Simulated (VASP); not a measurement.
All values below come from PBE GGA with D3 dispersion (zero damping), VASP's PBE PAW potentials (set 64) (plane waves; VASP).

VASP input:

INCAR:
```
SYSTEM = SrTe
PREC = Accurate
ENCUT = 520
EDIFF = 1E-6
NELM = 100
ALGO = Normal
LREAL = .FALSE.
LASPH = .TRUE.
ISMEAR = 0
SIGMA = 0.05
GGA = PE
IVDW = 11
LMAXMIX = 4
LWAVE = .FALSE.
LCHARG = .FALSE.
IBRION = 2
ISIF = 3
NSW = 60
EDIFFG = -0.01
```

### POSCAR
```
SrTe
1
    0.0000000000     3.3300000000     3.3300000000
    3.3300000000     0.0000000000     3.3300000000
    3.3300000000     3.3300000000     0.0000000000
Sr Te
1 1
Direct
  0.0000000000   0.0000000000   0.0000000000
  0.5000000000   0.5000000000   0.5000000000
```

### KPOINTS
```
Automatic mesh
0
Gamma
6 6 6
0 0 0
```

POTCAR, in this order: Sr_sv Te (PBE.64 set). Program: vasp_std.

Unless said otherwise, spin-orbit coupling is left out, though it shifts the bands of the heavy elements here.

Question: What does the run give for the energy per atom (σ→0), dispersion energy, volume per atom, band gap (on the k-mesh)?

Answer: 
The energy per atom (σ→0) comes out as -4.364 eV/atom and the dispersion energy is -465 meV. The band gap (on the k-mesh) is 1.70 eV. The volume per atom is 37.02 Å³/atom.

### OSZICAR
```
...
       N       E                     dE             d eps       ncg     rms          rms(c)
DAV:   1    -0.826284110030E+01   -0.15098E-02   -0.10668E-02   464   0.782E-01    0.155E-01
DAV:   2    -0.826253948954E+01    0.30161E-03   -0.88746E-04   516   0.241E-01    0.811E-02
DAV:   3    -0.826241525761E+01    0.12423E-03   -0.24800E-04   684   0.104E-01    0.584E-02
DAV:   4    -0.826241155256E+01    0.37050E-05   -0.29583E-05   712   0.330E-02    0.317E-02
DAV:   5    -0.826241148519E+01    0.67367E-07   -0.22255E-05   652   0.254E-02    0.439E-03
DAV:   6    -0.826241146359E+01    0.21596E-07   -0.33837E-07   280   0.467E-03
   2 F= -.87275108E+01 E0= -.87275108E+01  d E =-.334946E-04
```

The compound is SrTe in the rock salt structure. This run relaxes it. Symmetry was kept, so distortions that lower it aren't found.
